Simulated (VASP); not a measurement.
# BeAu with LDA: from relaxation to properties, part 2 of 5

Aim: relax BeAu, then compute properties on the relaxed cell. The start is a cell from a database of measured crystal structures.

VASP 6.6.1; LDA; plane waves and PAW (Be, Au).

Still holding for the runs below: The k-mesh is coarse for a metal.

So far. Step 2 (Full relaxation (LDA)): It ends with a largest force of 0.004 eV/Å and a pressure of -0.07 GPa. The volume lies -2.7 % from that of the database's start, which holds the thermal and zero-point expansion of its experiment. The relaxed cell has a = 4.626 Å (conventional setting).

The database entry behind the starting cell is an old determination (1947), so it need not match the best structure at ambient conditions.

### Step 3. Second relaxation

The basis stayed that of the start cell while the cell moved. A rerun from the cell reached resets it; the error of the finite cutoff stays.

INCAR reads:

```
SYSTEM = BeAu
PREC = Accurate
ENCUT = 400
EDIFF = 1E-06
NELM = 100
ISMEAR = 1
SIGMA = 0.2
LREAL = .FALSE.
ALGO = Normal
GGA = CA
NBANDS = 34
LASPH = .TRUE.
LORBIT = 11
LWAVE = .FALSE.
LCHARG = .FALSE.
KPAR = 4
IBRION = 2
NSW = 60
ISIF = 3
EDIFFG = -0.01
```

POSCAR reads:

```
BeAu
1.0
    4.6257473036      0.0000000000      0.0000000000
    0.0000000000      4.6257473036      0.0000000000
    0.0000000000      0.0000000000      4.6257473036
Be Au
4 4
Direct
    0.8454358348      0.8454358348      0.8454358348
    0.6545641652      0.1545641652      0.3454358348
    0.3454358348      0.6545641652      0.1545641652
    0.1545641652      0.3454358348      0.6545641652
    0.1529723067      0.1529723067      0.1529723067
    0.3470276933      0.8470276933      0.6529723067
    0.6529723067      0.3470276933      0.8470276933
    0.8470276933      0.6529723067      0.3470276933
```

KPOINTS reads:

```
Automatic mesh
0
Gamma
5 5 5
0 0 0
```

The projector-augmented-wave data sets are Be and Au (LDA family, release 64).

On the command line:

```sh
mpirun -np 4 vasp_std
```

The program printed:

```text
[... set-up lines as in an earlier step ...]
 entering main loop
       N       E                     dE             d eps       ncg     rms          rms(c)
DAV:   1     0.232333874714E+03    0.23233E+03   -0.22047E+04   748   0.117E+03
DAV:   2    -0.333154801960E+02   -0.26565E+03   -0.25639E+03   810   0.265E+02
DAV:   3    -0.417396095127E+02   -0.84241E+01   -0.83188E+01   926   0.444E+01
DAV:   4    -0.418114088050E+02   -0.71799E-01   -0.71680E-01   856   0.426E+00
DAV:   5    -0.418120883354E+02   -0.67953E-03   -0.67911E-03   924   0.421E-01    0.226E+01
DAV:   6    -0.364007020916E+02    0.54114E+01   -0.23321E+01   868   0.321E+01    0.123E+01
DAV:   7    -0.362936234140E+02    0.10708E+00   -0.81616E-01   848   0.562E+00    0.645E+00
DAV:   8    -0.362214127331E+02    0.72211E-01   -0.25137E-02   892   0.795E-01    0.611E-01
DAV:   9    -0.362190801685E+02    0.23326E-02   -0.51599E-03   912   0.501E-01    0.114E-01
DAV:  10    -0.362191269668E+02   -0.46798E-04   -0.22891E-04   854   0.766E-02    0.838E-02
DAV:  11    -0.362191087517E+02    0.18215E-04   -0.24888E-05   912   0.338E-02    0.431E-03
DAV:  12    -0.362191087743E+02   -0.22545E-07   -0.11509E-06   558   0.560E-03
   1 F= -.36219109E+02 E0= -.36215225E+02  d E =-.362191E+02
 curvature:   0.00 expect dE= 0.000E+00 dE for cont linesearch  0.000E+00
 trial: gam= 0.00000 g(F)=  0.479E-05 g(S)=  0.617E-04 ort = 0.000E+00 (trialstep = 0.100E+01)
 search vector abs. value=  0.665E-04
 reached required accuracy - stopping structural energy minimisation
```

Run time: 4.6 s. Hardware: 4 MPI ranks of AMD EPYC 9R45, shared host; peak memory 0.55 GiB; 16 s of CPU time.

Parts of OUTCAR (step 3):

```text
  LATTYP: Found a simple cubic cell.
 ALAT       =     4.6257473036

 Found     11 irreducible k-points:

   ENCUT  =  400.0 eV  29.40 Ry    5.42 a.u.   7.54  7.54  7.54*2*pi/ulx,y,z

   NELECT =      52.0000    total number of electrons

 E-fermi :   9.2147

 k-point     1 :       0.0000    0.0000    0.0000
  band No.  band energies     occupation
    ...
     23       6.8877      2.00000
     24       6.8877      2.00000
     25       8.8734      2.03654
     26       8.8734      2.03654
     27       8.8734      2.03654
     28      13.6775      0.00000
     29      13.6775      0.00000
     30      14.0086      0.00000
     31      14.0086      0.00000
     32      14.0086      0.00000
    ...

 k-point     2 :       0.2000    0.0000    0.0000
  band No.  band energies     occupation
    ...
     22       5.8428      2.00000
     23       6.9452      2.00000
     24       7.5860      2.00000
     25       8.4535      2.00000
     26       8.6854      2.00118
     27      10.5993     -0.00000
     28      12.5054     -0.00000
     29      12.5905     -0.00000
     30      12.8431     -0.00000
     31      13.3805      0.00000
    ...

  Total       -0.0583994     -0.0583994     -0.0583994     -0.0000000      0.0000000      0.0000000
  in kB       -0.9453086     -0.9453086     -0.9453086     -0.0000000      0.0000000      0.0000000
  external PRESSURE =      -0.9453086 kB  Pullay stress =       0.0000000 kB

  energy-cutoff  :      400.00
  volume of cell :       98.98
      direct lattice vectors                 reciprocal lattice vectors
     4.625747304  0.000000000  0.000000000     0.216181286  0.000000000  0.000000000
     0.000000000  4.625747304  0.000000000     0.000000000  0.216181286  0.000000000
     0.000000000  0.000000000  4.625747304     0.000000000  0.000000000  0.216181286

 POSITION                                       TOTAL-FORCE (eV/Angst)
 -----------------------------------------------------------------------------------
      3.91077      3.91077      3.91077        -0.001887     -0.001887     -0.001887
      3.02785      0.71497      1.59790         0.001887      0.001887     -0.001887
      1.59790      3.02785      0.71497        -0.001887      0.001887      0.001887
      0.71497      1.59790      3.02785         0.001887     -0.001887      0.001887
      0.70761      0.70761      0.70761         0.002169      0.002169      0.002169
      1.60526      3.91814      3.02048        -0.002169     -0.002169      0.002169
      3.02048      1.60526      3.91814         0.002169     -0.002169     -0.002169
      3.91814      3.02048      1.60526        -0.002169      0.002169     -0.002169
 -----------------------------------------------------------------------------------
    total drift:                                0.000000      0.000000     -0.000000

  FREE ENERGIE OF THE ION-ELECTRON SYSTEM (eV)
  ---------------------------------------------------
  free  energy   TOTEN  =       -36.2191087743 eV

  energy  without entropy=      -36.2074572056  energy(sigma->0) =      -36.21522492

[... 8 parts as in an earlier step ...]

[... 5 further parts left out ...]
```

CONTCAR:

```
BeAu
   1.00000000000000
     4.6257473035999999    0.0000000000000000    0.0000000000000000
     0.0000000000000000    4.6257473035999999    0.0000000000000000
     0.0000000000000000    0.0000000000000000    4.6257473035999999
  Be              Au
     4     4
Direct
     0.8454358348000000    0.8454358348000000    0.8454358348000000
     0.6545641652000000    0.1545641652000000    0.3454358348000000
     0.3454358348000000    0.6545641652000000    0.1545641652000000
     0.1545641652000000    0.3454358348000000    0.6545641652000000
     0.1529723067000006    0.1529723067000006    0.1529723067000006
     0.3470276932999994    0.8470276932999994    0.6529723067000006
     0.6529723067000006    0.3470276932999994    0.8470276932999994
     0.8470276932999994    0.6529723067000006    0.3470276932999994
```

Little changed from the start: no atom moved by 0.005 Å and no cell edge by 0.1 %.

Numbers from this step:

```yaml
pressure: -0.09453 GPa
scf_cycles_over_all_ionic_steps: 12
```

It ends with a largest force of 0.004 eV/Å and a pressure of -0.09 GPa. The volume moved by under 0.01 %: the run met its threshold at the first step.

### Step 4. Density, ELF and potential (LDA)

The relaxed cell gets a fresh self-consistent run, on a basis set for its own volume, to fix the density and to check the remaining stress.

Changes to INCAR since step 3:

```diff
@@ -14,7 +14,5 @@
 LWAVE = .FALSE.
-LCHARG = .FALSE.
-KPAR = 4
-IBRION = 2
-NSW = 60
-ISIF = 3
-EDIFFG = -0.01
+LCHARG = .TRUE.
+ISIF = 2
+LELF = .TRUE.
+LVHAR = .TRUE.
```

POSCAR is that of step 3.

KPOINTS is that of step 3.

On the command line:

```sh
mpirun -np 4 vasp_std
```

The program printed:

```text
[banner, memory and clock lines left out]
running    4 mpi-ranks, on    1 nodes
 distrk:  each k-point on    4 cores,    1 groups
 distr:  one band on    1 cores,    4 groups

 POSCAR found type information on POSCAR BeAu
 POSCAR found :  2 types and       8 ions
 LDA part: xc-table for (Slater(with rela. corr.)+CA(PZ))
 , standard interpolation
|                                                                             |
|           W    W    AA    RRRRR   N    N  II  N    N   GGGG   !!!           |
|           W    W   A  A   R    R  NN   N  II  NN   N  G    G  !!!           |
|           W    W  A    A  R    R  N N  N  II  N N  N  G       !!!           |
|           W WW W  AAAAAA  RRRRR   N  N N  II  N  N N  G  GGG   !            |
|           WW  WW  A    A  R   R   N   NN  II  N   NN  G    G                |
|           W    W  A    A  R    R  N    N  II  N    N   GGGG   !!!           |
|                                                                             |
|     The number of bands has been changed from the values supplied in        |
|     The orbitals not found in the WAVECAR file will be initialized with     |
|     random numbers, which is usually adequate. For correlated               |
|     calculations, however, you should redo the groundstate calculation.     |
|     I found NBANDS = 34. Now, NBANDS = 36.                                  |
|                                                                             |

 POSCAR, INCAR and KPOINTS ok, starting setup
 FFT: planning ... GRIDC
 FFT: planning ... GRID_SOFT
 FFT: planning ... GRID
 WAVECAR not read
 entering main loop
       N       E                     dE             d eps       ncg     rms          rms(c)
DAV:   1     0.228435054678E+03    0.22844E+03   -0.21734E+04   792   0.110E+03
DAV:   2    -0.331309186954E+02   -0.26157E+03   -0.25121E+03   848   0.254E+02
DAV:   3    -0.417417674197E+02   -0.86108E+01   -0.84869E+01   956   0.431E+01
DAV:   4    -0.418115737824E+02   -0.69806E-01   -0.69707E-01   940   0.397E+00
DAV:   5    -0.418120929228E+02   -0.51914E-03   -0.51907E-03   916   0.375E-01    0.226E+01
DAV:   6    -0.364066621667E+02    0.54054E+01   -0.20085E+01   896   0.303E+01    0.123E+01
DAV:   7    -0.362938016457E+02    0.11286E+00   -0.75177E-01   884   0.525E+00    0.642E+00
DAV:   8    -0.362214672445E+02    0.72334E-01   -0.22691E-02   916   0.713E-01    0.670E-01
DAV:   9    -0.362190779874E+02    0.23893E-02   -0.41499E-03   928   0.454E-01    0.109E-01
DAV:  10    -0.362191239514E+02   -0.45964E-04   -0.20244E-04   916   0.687E-02    0.783E-02
DAV:  11    -0.362191087754E+02    0.15176E-04   -0.18713E-05   936   0.293E-02    0.415E-03
DAV:  12    -0.362191087736E+02    0.18308E-08   -0.10509E-06   544   0.510E-03
   1 F= -.36219109E+02 E0= -.36215225E+02  d E =-.116516E-01
```

Wall time 4.8 s (4 MPI ranks); peak memory 0.42 GiB; 17 s of CPU time.

From OUTCAR (step 4):

```text
 Found     11 irreducible k-points:

   k-points           NKPTS =     11   k-points in BZ     NKDIM =     11   number of bands    NBANDS=     36

   NELECT =      52.0000    total number of electrons

 E-fermi :   9.2147

  Total       -0.0587030     -0.0587030     -0.0587030      0.0000000      0.0000000      0.0000000
  in kB       -0.9502214     -0.9502214     -0.9502214      0.0000000      0.0000000      0.0000000
  external PRESSURE =      -0.9502214 kB  Pullay stress =       0.0000000 kB

 POSITION                                       TOTAL-FORCE (eV/Angst)
 -----------------------------------------------------------------------------------
      3.91077      3.91077      3.91077        -0.001887     -0.001887     -0.001887
      3.02785      0.71497      1.59790         0.001887      0.001887     -0.001887
      1.59790      3.02785      0.71497        -0.001887      0.001887      0.001887
      0.71497      1.59790      3.02785         0.001887     -0.001887      0.001887
      0.70761      0.70761      0.70761         0.002167      0.002167      0.002167
      1.60526      3.91814      3.02048        -0.002167     -0.002167      0.002167
      3.02048      1.60526      3.91814         0.002167     -0.002167     -0.002167
      3.91814      3.02048      1.60526        -0.002167      0.002167     -0.002167
 -----------------------------------------------------------------------------------
    total drift:                                0.000000      0.000000     -0.000000

  FREE ENERGIE OF THE ION-ELECTRON SYSTEM (eV)
  ---------------------------------------------------
  free  energy   TOTEN  =       -36.2191087736 eV

  energy  without entropy=      -36.2074571696  energy(sigma->0) =      -36.21522491

[... 16 parts as in an earlier step ...]
```

This step gave:

```yaml
scf_cycles: 12
bands: 36
pressure: -0.09502 GPa
```

Valence electrons inside each PAW sphere by angular momentum. Sphere charges, by row:

| atom | s (e) | p (e) | d (e) | tot (e) |
| --- | --- | --- | --- | --- |
| Be1 | 0.366 | 0.567 | 0 | 0.932 |
| Be2 | 0.366 | 0.567 | 0 | 0.932 |
| Be3 | 0.366 | 0.567 | 0 | 0.932 |
| Be4 | 0.366 | 0.567 | 0 | 0.932 |
| Au5 | 0.663 | 0.593 | 8.641 | 9.896 |
| Au6 | 0.663 | 0.593 | 8.641 | 9.896 |
| Au7 | 0.663 | 0.593 | 8.641 | 9.896 |
| Au8 | 0.663 | 0.593 | 8.641 | 9.896 |

Valence density in the ac plane at fractional y = 0.153, with atoms of Be and Au within 0.2 Å of it. It is the smooth field of the valence electrons, not physical close to the nuclei.

Ten even steps from '_' (0.1 e/Å³) to '@' (4.3 e/Å³), each cell a mean:
```
__......________......______
________________..::....____
________________..::..______
________________......______
____________________________
____________________________
____________________________
____________________________
__......____________________
::--==--..__________________
--**##**--..______________..
==%%@@##==..______________..
==**%%**--..______________..
::====--..__________________
```
Columns run along a (4.6 Å), rows up along c (4.6 Å). Atoms in or near the plane, at fractional coordinates: Be at (0.65, 0.35), Au at (0.15, 0.15).

Electrostatic potential energy in the ac plane at fractional y = 0.153, with atoms of Be and Au within 0.2 Å of it. With pseudopotentials it is smooth inside the atoms' cores, unlike the true potential.

Ten even steps from '0' (-62 eV) to '9' (2 eV), each cell a mean:
```
97779999878999
99999998667899
99999998767899
99999999888999
99999999999999
99999999999999
99999999888999
99999998545899
98789997474799
63247997464799
30004898657897
20002799989997
30003899999997
53236999999999
```
Columns run along a (4.6 Å; values clipped at the 3rd and 97th percentile), rows up along c (4.6 Å). Atoms in or near the plane, at fractional coordinates: Be at (0.65, 0.35), Au at (0.15, 0.15).

ELF in the ac plane at fractional y = 0.153, with atoms of Be and Au within 0.2 Å of it. It is the smooth field of the valence electrons, not physical close to the nuclei.

Ten even steps from '0' (0.00) to '9' (0.51), each cell a mean:
```
67765445677665
66665445678766
67776545677776
66787555677766
46898655677655
46897667888644
46887668887543
66766677422455
77776786101577
75457897102798
51015899535888
30004778877767
40014656777656
64346545677655
```
Columns run along a (4.6 Å), rows up along c (4.6 Å). Atoms in or near the plane, at fractional coordinates: Be at (0.65, 0.35), Au at (0.15, 0.15).

In this run the pressure is -0.10 GPa, small enough to go on.

(Part 2 of 5 ends here.)

[Lines on the potential files, build, host, timing and source positions are cut from VASP's logs without a mark.]

[Logs are printed without paths, hosts, clocks, repeated set-up lines and the standing remarks that a program may print on its own settings, such as how far it seeks lower states.]

[Hosts, paths, dates, database ids (printed as entryN), source tags and the programs' standing remarks are cut or masked in the printed files.]

[A measured line is paired with the nearest computed mode of its activity, which favours agreement.]

[In band tables of VASP the shares of atoms and orbitals are scaled to a sum of 1 inside the atoms' spheres.]
